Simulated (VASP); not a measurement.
Method: PBE GGA, VASP's PBE PAW potentials (set 64) (plane waves; VASP).

Input for VASP

**INCAR**
```
# general
SYSTEM  = Mo
PREC    = Accurate
ENCUT   = 520
LREAL   = .False.   # projection in real space or not
LASPH   = .True.   # aspherical one-centre terms
ICHARG  = 11   # fixed density

# electronic loop
EDIFF   = 1E-7   # SCF stop (eV)
NELM    = 100   # most electronic steps
ALGO    = Normal
LMAXMIX = 4

# smearing
ISMEAR  = 0   # Gaussian
SIGMA   = 0.05   # width (eV)

# functional
GGA     = PE

# output
LWAVE   = .False.
LCHARG  = .False.
LORBIT  = 11   # lm-projected
```

File POSCAR:
```
Mo
1
   -1.5820452814     1.5820452814     1.5820452814
    1.5820452814    -1.5820452814     1.5820452814
    1.5820452814     1.5820452814    -1.5820452814
Mo
1
Direct
  0.0000000000   0.0000000000   0.0000000000
```

### KPOINTS
```
k-points along high-symmetry lines
15
Line-mode
Reciprocal
  0.000000   0.000000   0.000000 ! GAMMA
  0.500000  -0.500000   0.500000 ! H

  0.500000  -0.500000   0.500000 ! H
  0.000000   0.000000   0.500000 ! N

  0.000000   0.000000   0.500000 ! N
  0.000000   0.000000   0.000000 ! GAMMA

  0.000000   0.000000   0.000000 ! GAMMA
  0.250000   0.250000   0.250000 ! P

  0.250000   0.250000   0.250000 ! P
  0.500000  -0.500000   0.500000 ! H

  0.250000   0.250000   0.250000 ! P
  0.000000   0.000000   0.500000 ! N
```

POTCAR, in this order: Mo_sv (PBE.64 set). Program: vasp_std. Read from the step before: CHGCAR.

The resulting files:

### OUTCAR
```
 ion  position               nearest neighbor table
   1  0.000  0.000  0.000-
  LATTYP: Found a body centered cubic cell.
 ALAT       =     3.1640905628
 Subroutine PRICEL returns:
 Original cell was already a primitive cell.
 Subroutine GETGRP returns: Found 48 space group operations
The static configuration has the point symmetry O_h .
The dynamic configuration has the point symmetry O_h .
 Subroutine INISYM returns: Found 48 space group operations
   k-points           NKPTS =     90   k-points in BZ     NKDIM =     90   number of bands    NBANDS=     11
   number of dos      NEDOS =    301   number of ions     NIONS =      1
   total plane-waves  NPLWV =   8000
   dimension x,y,z NGX =    20 NGY =   20 NGZ =   20
   dimension x,y,z NGXF=    40 NGYF=   40 NGZF=   40
   ions per type =               1
   PREC   = accura    normal or accurate (medium, high low for compatibility)
   ISTART =      0    job   : 0-new  1-cont  2-samecut
   ICHARG =     11    charge: 1-file 2-atom 10-const
   ISPIN  =      1    spin polarized calculation?
   LNONCOLLINEAR =      F non collinear calculations
   LSORBIT =      F    spin-orbit coupling
   INIWAV =      1    electr: 0-lowe 1-rand  2-diag
   ENCUT  =  520.0 eV  38.22 Ry    6.18 a.u.   5.09  5.09  5.09*2*pi/ulx,y,z
   NELM   =    100;   NELMIN=  2; NELMDL= -5     # of ELM steps
   EDIFF  = 0.1E-06   stopping-criterion for ELM
   LREAL  =      F    real-space projection
   NLSPLINE    = F    spline interpolate recip. space projectors
   LMAXMIX     =    4 max onsite mixed and CHGCAR
   VOSKOWN=      0    Vosko Wilk Nusair interpolation
   EDIFFG = 0.1E-05   stopping-criterion for IOM
   NSW    =      0    number of steps for IOM
   NBLOCK =      1;   KBLOCK =      1    inner block; outer block
   IBRION =     -1    ionic relax: 0-MD 1-quasi-New 2-CG
   NFREE  =      0    steps in history (QN), initial steepest desc. (CG)
   ISIF   =      2    stress and relaxation
   ISYM   =      2    0-nonsym 1-usesym 2-fastsym
   TEIN   =    0.0    initial temperature
   TEBEG  =    0.0;   TEEND  =   0.0 temperature during run
   SMASS  =  -3.00    Nose mass-parameter (am)
   PSTRESS=    0.0 pullay stress
   NELECT =      14.0000    total number of electrons
   EFERMI =   0.00;   METHOD = LEGACY
   ISMEAR =     0;   SIGMA  =   0.05  broadening in eV -4-tet -1-fermi 0-gaus
   IALGO  =     38    algorithm
   LDIAG  =      T    sub-space diagonalisation (order eigenvalues)
   IMIX   =      4    mixing-type and parameters
     AMIX     =   0.40;   BMIX     =  1.00
     AMIX_MAG =   1.60;   BMIX_MAG =  1.00
     AMIN     =   0.10
   GGA     = PE    functional components
   VOSKOWN =     0    Vosko Wilk Nusair interpolation
   LHFCALC =     F    Hartree Fock is set to
   LHFONE  =     F    Hartree Fock one center treatment
   AEXX    =    0.0000 exact exchange contribution
   IVDW    =     0    specifies the selected vdW correction
   LEPSILON=     F    determine dielectric tensor
   LRPA    =     F    only Hartree local field effects (RPA)
  energy-cutoff  :      520.00
  volume of cell :       15.84
      direct lattice vectors                 reciprocal lattice vectors
    -1.582045281  1.582045281  1.582045281     0.000000000  0.316046580  0.316046580
     1.582045281 -1.582045281  1.582045281     0.316046580  0.000000000  0.316046580
     1.582045281  1.582045281 -1.582045281     0.316046580  0.316046580  0.000000000
 k-point     1 :   0.0000 0.0000 0.0000  plane waves:     429
 k-point     2 :   0.0357-0.0357 0.0357  plane waves:     425
 k-point     3 :   0.0714-0.0714 0.0714  plane waves:     410
 k-point     4 :   0.1071-0.1071 0.1071  plane waves:     418
 k-point     5 :   0.1429-0.1429 0.1429  plane waves:     418
 k-point     6 :   0.1786-0.1786 0.1786  plane waves:     426
 k-point     7 :   0.2143-0.2143 0.2143  plane waves:     430
 k-point     8 :   0.2500-0.2500 0.2500  plane waves:     426
 k-point     9 :   0.2857-0.2857 0.2857  plane waves:     426
 k-point    10 :   0.3214-0.3214 0.3214  plane waves:     434
 k-point    11 :   0.3571-0.3571 0.3571  plane waves:     434
...
```

File OSZICAR:
```
       N       E                     dE             d eps       ncg     rms          rms(c)
DAV:   1     0.921476400240E+02    0.92148E+02   -0.84962E+03  2004   0.131E+03
DAV:   2    -0.103508050502E+02   -0.10250E+03   -0.98545E+02  2148   0.344E+02
DAV:   3    -0.116733880118E+02   -0.13226E+01   -0.13080E+01  2198   0.389E+01
DAV:   4    -0.116772953207E+02   -0.39073E-02   -0.39069E-02  2177   0.248E+00
DAV:   5    -0.116773190637E+02   -0.23743E-04   -0.23743E-04  2263   0.187E-01
DAV:   6    -0.116773193694E+02   -0.30573E-06   -0.30599E-06  2233   0.193E-02
DAV:   7    -0.116773193744E+02   -0.50125E-08   -0.53423E-08  2021   0.205E-03
   1 F= -.11677319E+02 E0= -.11677196E+02  d E =-.246309E-03
```

**OUTCAR**
```
 val. band max:       12.6947063434   @ k =   0.2143  -0.2143   0.2143

 cond. band min:      12.8204000511   @ k =   0.0000   0.0000   0.2143



 k-point     1 :       0.0000    0.0000    0.0000
  band No.  band energies     occupation
      1     -48.9077      2.00000
      2     -22.2030      2.00000
      3     -22.2030      2.00000
      4     -22.2030      2.00000
      5       5.1907      2.00000
      6      11.0380      2.00000
      7      11.0380      2.00000
      8      11.0380      2.00000
      9      14.0153      0.00000
     10      14.0153      0.00000
     11      27.1951      0.00000

 k-point     2 :       0.0357   -0.0357    0.0357
  band No.  band energies     occupation
      1     -48.9015      2.00000
      2     -22.2280      2.00000
      3     -22.2141      2.00000
      4     -22.2141      2.00000
      5       5.3029      2.00000
      6      11.0303      2.00000
      7      11.0303      2.00000
      8      11.0869      2.00000
      9      13.8668      0.00000
     10      14.0669      0.00000
     11      27.3720      0.00000

 k-point     3 :       0.0714   -0.0714    0.0714
  band No.  band energies     occupation
      1     -48.8835      2.00000
      2     -22.2994      2.00000
      3     -22.2471      2.00000
      4     -22.2471      2.00000
      5       5.6301      2.00000
      6      11.0162      2.00000
      7      11.0162      2.00000
      8      11.2326      2.00000
      9      13.4499      0.00000
     10      14.2164      0.00000
     11      27.6732      0.00000

 k-point     4 :       0.1071   -0.1071    0.1071
  band No.  band energies     occupation
      1     -48.8548      2.00000
      2     -22.4076      2.00000
      3     -22.3005      2.00000
      4     -22.3005      2.00000
      5       6.1435      2.00000
      6      11.0188      2.00000
      7      11.0188      2.00000
      8      11.4723      2.00000
      9      12.8334      0.02876
     10      14.4481      0.00000
...
```

The density is held fixed in this step, so its total energy and stress have no physical meaning.

The system is Mo in the bcc structure, a metal. The "val. band max" and "cond. band min" lines don't mark a band gap: they are only the highest mostly filled and lowest mostly empty levels among the sampled k-points, and bands cross the Fermi level between these points. The occupations also rest on the k-points of the path alone, not on a regular mesh. It was relaxed first.
